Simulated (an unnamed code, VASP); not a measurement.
# ZrC in two plane-wave programs

Wanted: the spread between two codes on one cell, functional and k mesh. The cell is generated by rule, not measured, and may not be a known phase. The cell is taken from a series of runs on this material, whose earlier steps may have relaxed, scaled, displaced or heated it; both programs get it as it stands.

Method: plane waves, with VASP 6.6.1 beside it; LDA, in the unnamed code.

The structure was built from a prototype and need not be the compound's stable phase.

## (1) Set-up

It takes space group Pm-3m (No. 221, cubic). The conventional cell has a = 2.871 Å, b = 2.871 Å, c = 2.871 Å, α = 90.00°, β = 90.00°, γ = 90.00°. Nearest to Zr lie 8 C at 2.49 Å. C has 8 Zr at 2.49 Å nearest. Farther neighbours are not listed.

As a file:

```cif
data_structure
_symmetry_space_group_name_H-M 'P 1'
_symmetry_Int_Tables_number 1
_cell_length_a 2.8705
_cell_length_b 2.8705
_cell_length_c 2.8705
_cell_angle_alpha 90.000
_cell_angle_beta 90.000
_cell_angle_gamma 90.000
_cell_volume 23.65
loop_
_atom_site_label
_atom_site_type_symbol
_atom_site_fract_x
_atom_site_fract_y
_atom_site_fract_z
_atom_site_occupancy
Zr1 Zr 0.00000 0.00000 0.00000 1
C2 C 0.50000 0.50000 0.50000 1
```

## (2) the unnamed code: zone-centre phonons, LDA

The unnamed code runs on its default PAW (the set named soft_2) files.

Second derivatives magnify differences that forces hide, and they need a tight electronic threshold.

input.yaml

```yaml
crystal:
  lattice:
    - [2.8705367897, 0.0, 0.0]
    - [0.0, 2.8705367897, 0.0]
    - [0.0, 0.0, 2.8705367897]
  atoms:
    - { symbol: Zr, position: [0.0, 0.0, 0.0] }
    - { symbol: C, position: [0.5, 0.5, 0.5] }
kpoints:
  mp_grid: { grid: [12, 12, 12] }
hamiltonian:
  xc: lda
scf:
  occupations: { method: methfessel_paxton, width: 0.15 }
output:
  eigenvalues: true
phonons:
  method: dfpt
  qmesh: [4, 4, 4]
  temperatures: { t_max: 1000, t_step: 50 }
  qpath:
    path:
      - [[0.0, 0.0, 0.0], [0.0, 0.5, 0.0], [0.5, 0.5, 0.0], [0.0, 0.0, 0.0], [0.5, 0.5, 0.5], [0.0, 0.5, 0.0]]
      - [[0.5, 0.5, 0.5], [0.5, 0.5, 0.0]]
    npoints: 10
```

Command:

```sh
$ dft run input.yaml --threads 4 --pin off --max-ram 7168MiB --backend cpu --events-out ev --progress --plain --runs-dir out
```

Numbers of over 12 decimals in the logs are rounded to 6 here.

What it wrote:

```text
Engine: dft, aarch64-unknown-linux-gnu
Pseudopotentials: kind: paw
Pseudopotential: Zr, paw, valence charge 12, recommended cutoff 420 eV (normal), Zr.paw
Pseudopotential: C, paw, valence charge 4, recommended cutoff 420 eV (normal), C.paw
Functional definition: SPW92
  exchange = slater_x
  correlation = pw_c
Crystal: 2 atoms, lattice volume = 23.653 Å³
Basis set: ecut = 420 eV, 461 PW (Γ), exchange–correlation on 40×40×40 points (8 copies of the dense FFT grid, shifted against one another)
Bands: 12, of which v1, the nominal top of the filled ones, is band 8 counted from 1 (7 counted from 0)
Symmetry: 48 space group operations
k-points: 84 of 1728
Non-local potential: Zr, projectors of the file, l = 0: 3, l = 1: 2, l = 2: 2, l = 3: 2
Non-local potential: C, projectors of the file, l = 0: 2, l = 1: 2, l = 2: 1
PAW form: soft (Blöchl's): semilocal exchange-correlation on the pseudo side does not see the compensation charge
PAW frozen core: Zr, regenerated for the run's functional, and the local potential with it (the file was generated under x = pbe(κ = 0.804, μ = 0.219515), c = pbe(β = 0.066725))
PAW frozen core: C, regenerated for the run's functional, and the local potential with it (the file was generated under x = pbe(κ = 0.804, μ = 0.219515), c = pbe(β = 0.066725))
PAW one-centre angular grid: Zr, 590 points (default); XC on 64 Gauss nodes
PAW one-centre angular grid: C, 110 points (default); XC on 64 Gauss nodes
Initial density: superposition of atomic densities (neutral atoms: chi_scale 0, normalization atom), corrected by the library's trained network
Initial wavefunctions: pseudopotential atomic-orbital guess
Functional: x = slater, c = lda
SCF iter   1: F=—  HF=-4319.904087 eV  |F-HF|=—  |Δ(HF+E_count)|=         —  Δρ=1.06e-2  dr2=3.57e-2  ethr=1.77e-3  ⟨swp⟩=5.0  Hψ=5124  notcnv=0
preconditioner: auto → none  [metal: Δε(μ)=0.004 eV  Ē_g=17.694 eV  σ=0.150 eV  W_gap=0.02  n_scr=6 (ndim 8)  ℏωp=28.6 eV  f_vac=0.000  D(μ)=2.35/eV (n_scr^D=26)  sad-step TF]
SCF iter   2: F=—  HF=-4319.901047 eV  |F-HF|=—  |Δ(HF+E_count)|=   3.04e-3  S|Δr|=    0.00e0  Δρ=7.30e-3  dr2=1.93e-2  ethr=2.23e-4  ⟨swp⟩=1.0  Hψ=1680  notcnv=0
SCF iter   3: F=—  HF=-4319.897993 eV  |F-HF|=—  |Δ(HF+E_count)|=   3.05e-3  S|Δr|=    0.00e0  Δρ=1.29e-3  dr2=1.58e-4  ethr=1.21e-4  ⟨swp⟩=1.9  Hψ=1116  notcnv=0
SCF iter   4: F=—  HF=-4319.897947 eV  |F-HF|=—  |Δ(HF+E_count)|=   4.64e-5  S|Δr|=    0.00e0  Δρ=2.45e-4  dr2=1.76e-5  ethr=9.90e-7  ⟨swp⟩=2.0  Hψ=1658  notcnv=0
SCF iter   5: F=—  HF=-4319.897943 eV  |F-HF|=—  |Δ(HF+E_count)|=   4.07e-6  S|Δr|=    0.00e0  Δρ=6.36e-5  dr2=1.24e-6  ethr=1.10e-7  ⟨swp⟩=2.6  Hψ=1680  notcnv=0
SCF iter   6: F=—  HF=-4319.897942 eV  |F-HF|=—  |Δ(HF+E_count)|=   6.49e-7  S|Δr|=    0.00e0  Δρ=6.12e-6  dr2=8.06e-9  ethr=7.77e-9  ⟨swp⟩=2.7  Hψ=1694  notcnv=0
SCF iter   7: F=—  HF=-4319.897942 eV  |F-HF|=—  |Δ(HF+E_count)|=   2.25e-9  S|Δr|=    0.00e0  Δρ=4.07e-7  dr2=3.04e-11  ethr=5.04e-11  ⟨swp⟩=2.2  Hψ=1633  notcnv=0
SCF iter   8: F=-4319.897942 eV  HF=-4319.897942 eV  |F-HF|=1.82e-12  |Δ(HF+E_count)|=  2.73e-12  S|Δr|=    0.00e0  Δρ=1.87e-8  dr2=6.95e-14  ethr=1.00e-12  ⟨swp⟩=5.1  Hψ=3929  notcnv=0
SCF 1 converged in 8 iterations: F = -4319.897942 eV  dr2 = 6.95e-14
  greatest PAW one-centre occupation: 0.998 electrons in one spin orbital (limit 2), on the Zr atom at site 0 (counted from 0), in its partial waves of l = 0
Initial density: read from a saved state, or passed on in memory by an earlier SCF of this step, an earlier step, the calling program or the single point that the run made first
iter 1 solved again at ethr=3.82e-8 eV; its pass at ethr=3.10e-3 eV (dr2=6.12e-6 eV) is discarded
SCF iter   1: F=—  HF=-4319.897944 eV  |F-HF|=—  |Δ(HF+E_count)|=         —  Δρ=4.31e-7  dr2=2.36e-11  ethr=3.82e-8  ⟨swp⟩=3.3  Hψ=8134  notcnv=0
eigensolver tolerance schedule: the retry pair's looser diagonalisation over-reported the residual by 258932.63 of it (diagonalisation noise at an unbounded share of the residual, at the tolerance the schedule requests for it); recorded, not acted on — ethr = c·dr2/N_el stays at c = 1.0e-1
preconditioner: auto → none  [metal: Δε(μ)=0.008 eV  Ē_g=17.708 eV  σ=0.150 eV  W_gap=0.05  n_scr=6 (ndim 8)  ℏωp=28.6 eV  f_vac=0.000  D(μ)=2.49/eV (n_scr^D=26)]
SCF iter   2: F=—  HF=-4319.897942 eV  |F-HF|=—  |Δ(HF+E_count)|=   1.75e-6  S|Δr|=    0.00e0  Δρ=2.74e-7  dr2=1.23e-11  ethr=1.00e-12  ⟨swp⟩=2.9  Hψ=2128  notcnv=0
SCF iter   3: F=-4319.897942 eV  HF=-4319.897942 eV  |F-HF|=0.00e0  |Δ(HF+E_count)|=  3.64e-12  S|Δr|=    0.00e0  Δρ=1.67e-7  dr2=4.16e-12  ethr=1.00e-12  ⟨swp⟩=2.1  Hψ=2120  notcnv=0
SCF 2 converged in 3 iterations: F = -4319.897942 eV  dr2 = 4.16e-12
phonons: the bands overlap, so this run is a metal and interpolates without the dipole-dipole term. If the crystal is really an insulator or semiconductor, its LO-TO splitting is missing
NSCF: frozen V_eff on 84 k-points
NSCF: frozen V_eff on 196 k-points
[...]
DFPT response loops at q = (0, 0, -0.5) (fractional): mixed as the last ones told, above
NSCF: frozen V_eff on 2016 k-points
DFPT response loops at q = (0, 0.25, 0.25) (fractional): mixed as the last ones told, above
NSCF: frozen V_eff on 1176 k-points
DFPT response loops at q = (0, 0.25, -0.5) (fractional): mixed as the last ones told, above
NSCF: frozen V_eff on 686 k-points
DFPT response loops at q = (0, -0.5, -0.5) (fractional): mixed as the last ones told, above
NSCF: frozen V_eff on 1872 k-points
DFPT response loops at q = (0.25, 0.25, 0.25) (fractional): mixed as the last ones told, above
NSCF: frozen V_eff on 2016 k-points
DFPT response loops at q = (0.25, 0.25, -0.5) (fractional): mixed as the last ones told, above
NSCF: frozen V_eff on 1176 k-points
DFPT response loops at q = (0.25, -0.5, -0.5) (fractional): mixed as the last ones told, above
NSCF: frozen V_eff on 392 k-points
DFPT response loops at q = (-0.5, -0.5, -0.5) (fractional): mixed as the last ones told, above
SCF converged after 8 iterations
Stability not checked: this state was not tested for a lower state beside it, because cold or Methfessel-Paxton smearing, or corrected tetrahedra, fill the levels in a way that the test cannot read (fill_not_monotonic; see scf.lower_state_search)
Free energy (F): -4319.897942 eV
Harris-Foulkes:  -4319.897942 eV  (|F-HF|=1.82e-12)
Internal energy: -4319.896387 eV  (E = F + TS)
E sigma→0 (E₀):  -4319.897553 eV
Entropy (-TS):   -0.001555 eV (-0.778 meV/atom)
Fermi energy:    16.552746 eV
Step filling:    the computed levels leave a gap of 0.0145 eV = 0.1 smearing widths at the electron count; against every level under it full and every level over it empty, smearing changes F+E_penalty+E_count by -0.743 meV and its σ→0 estimate by -0.354 meV
--- Per-component energies (eV) ---
  E_band       = -22.612244
  E_kinetic    = 424.937190
  E_local      = -532.900829  (includes V_loc(G=0)·N_el)
  E_nonlocal   = 111.375623
  E_hartree    = 158.245819
  E_xc         = -210.218461
  E_vxc        = -252.600418  (∫ρ·V_xc dr)
  E_paw        = -2940.042207  (= ΣΔE_a)
  E_vpaw       = -89.915473  (= ΣTr[D̂ρ^β])
  E_aug_tail   = 0.000027  (compensation charges beyond the density's cutoff)
  E_ewald      = -1331.726782
  E_core_change = 0.433233  (= ΣΔE_core)
  E_smearing   = -0.001555  (= −TS)
  E_closure    = 0.000000  (closes the sum)
  Σ components = -4319.897942   (vs F -4319.897942, Δ=0.00e0)
--- Band table (eV; the first three rows and the last of 84) ---
  k-point 0: bands = [... 4 lower, 4.6705, 14.4500, 14.4500, 17.8284, 17.8284, 17.8284, 22.1327, 22.1327]
  k-point 1: bands = [... 4 lower, 4.8208, 14.4424, 14.5135, 17.6062, 17.6062, 17.7635, 22.1644, 22.3212]
  k-point 2: bands = [... 4 lower, 5.2427, 14.1354, 14.6943, 17.0714, 17.0714, 18.0104, 22.2527, 22.7876]
  k-point 83: bands = [... 4 lower, 9.5200, 10.9469, 10.9469, 10.9469, 24.8422, 24.8422, 25.7228, 25.7228]
--- Phonons (Γ-DFPT): 2 representative perturbations + reference (Σ response iterations 6) ---
  ASR residual: 1.275e-5 → 0.000e0 eV/Å²; symmetrization residual: 8.242e-7 eV/Å²
  ASR residual per site (eV/Å²): 9.87e-6 1.28e-5
  Γ frequencies (cm⁻¹): 0.00 0.00 0.00 224.26 224.26 224.26
--- Phonons (arbitrary-q DFPT): 10 irreducible q on the 4×4×4 mesh ---
  q = [0.0000, 0.0000, 0.0000] (star 1, of the zone-centre solve; hermiticity 8.40e-7, symmetrization 2.48e-13): -0.00 -0.00 0.00 224.26 224.26 224.26
  q = [0.0000, 0.0000, 0.2500] (star 6, 4 solved perturbations in 1848 linear systems a pass and spin channel, the states on 588 of 1728 k-point pairs; hermiticity 2.14e-7, symmetrization 6.33e-14): -134.41 -134.41 109.25 200.56 200.56 374.65
  q = [0.0000, 0.0000, -0.5000] (star 3, 4 solved perturbations in 1078 linear systems a pass and spin channel, the states on 343 of 1728 k-point pairs; hermiticity 3.05e-9, symmetrization 1.88e-9): -214.98 -214.98 165.03 199.10 199.10 482.80
  q = [0.0000, 0.2500, 0.2500] (star 12, 4 solved perturbations in 3108 linear systems a pass and spin channel, the states on 1008 of 1728 k-point pairs; hermiticity 1.65e-7, symmetrization 1.44e-14): -234.26 50.70 96.24 105.75 343.32 352.34
  q = [0.0000, 0.2500, -0.5000] (star 12, 6 solved perturbations on 588 of 1728 k-point pairs; hermiticity 1.07e-7, symmetrization 3.58e-8): -188.33 -186.86 83.91 240.33 342.65 464.29
  q = [0.0000, -0.5000, -0.5000] (star 3, 4 solved perturbations in 1078 linear systems a pass and spin channel, the states on 343 of 1728 k-point pairs; hermiticity 7.99e-8, symmetrization 9.06e-13): -229.18 -225.69 257.95 257.95 417.57 417.57
  q = [0.2500, 0.2500, 0.2500] (star 8, 2 solved perturbations on 936 of 1728 k-point pairs; hermiticity 4.34e-7, symmetrization 5.00e-14): 24.08 68.35 68.35 269.82 327.77 327.77
  q = [0.2500, 0.2500, -0.5000] (star 12, 4 solved perturbations in 3108 linear systems a pass and spin channel, the states on 1008 of 1728 k-point pairs; hermiticity 1.04e-7, symmetrization 7.29e-9): -91.54 58.96 98.77 249.86 336.64 438.16
  q = [0.2500, -0.5000, -0.5000] (star 6, 4 solved perturbations in 1848 linear systems a pass and spin channel, the states on 588 of 1728 k-point pairs; hermiticity 6.36e-8, symmetrization 6.27e-10): 67.73 79.28 234.20 234.20 386.01 386.01
  q = [-0.5000, -0.5000, -0.5000] (star 1, 2 solved perturbations on 196 of 1728 k-point pairs; hermiticity 2.35e-9, symmetrization 1.17e-9): 192.39 192.39 192.39 330.24 330.24 330.24
  sum rule: each row above includes the acoustic sum rule's correction from the zone centre's row sums; it moved no ω² by more than (0.54 cm⁻¹)²
  mesh force constants: q→R imaginary residual 1.05e-18; ASR residual 1.275e-5 → 0.000e0 eV/Å²; symmetrization residual 6.217e-15 eV/Å²
  interpolated dispersion: 62 rows × 6 modes
  density of states and harmonic sums: on the 24×24×24 q-mesh, interpolated from the force constants of a 4×4×4 supercell (no non-analytic term)
  largest difference from the sums on the solved wave vectors: F 1.40e-1 eV, S 1.84e-4 and C_V 5.48e-5 eV/K
  zero-point energy: 0.068919 eV/cell   skipped modes (ω ≤ 0): 754, of them read as no rigid motion or as one in doubt: 751 (1.678e0 modes/cell left out, lowest -269.20 cm⁻¹)   left out of the sums: 2.80e-1 of the cell's modes: C_V's classical limit lies that fraction below 3 k_B per atom; for a crystal, a wire or a layer, F and S can be off by more, and a phonons.interpolated_qmesh denser along its periods is the remedy for the sampling
```

Run time: 85 s. Hardware: 4 threads of Arm Neoverse V2, shared host.

In the SCF lines HF is the Harris–Foulkes energy and dr2 the Hartree energy of the density residual, in eV; the loop may stop once dr2 is under the threshold and the program's other checks hold. Hψ counts applications of the Hamiltonian.

(Continued in part 2 of 2.)

[Lines on the potential files, build, host, timing and source positions are cut from VASP's logs without a mark.]

[Logs are printed without paths, hosts, clocks, repeated set-up lines and the standing remarks that a program may print on its own settings, such as how far it seeks lower states.]

[Hosts, paths, dates, database ids (printed as entryN), source tags and the programs' standing remarks are cut or masked in the printed files.]

[VASP runs that did not converge can be left out without a line of their own.]
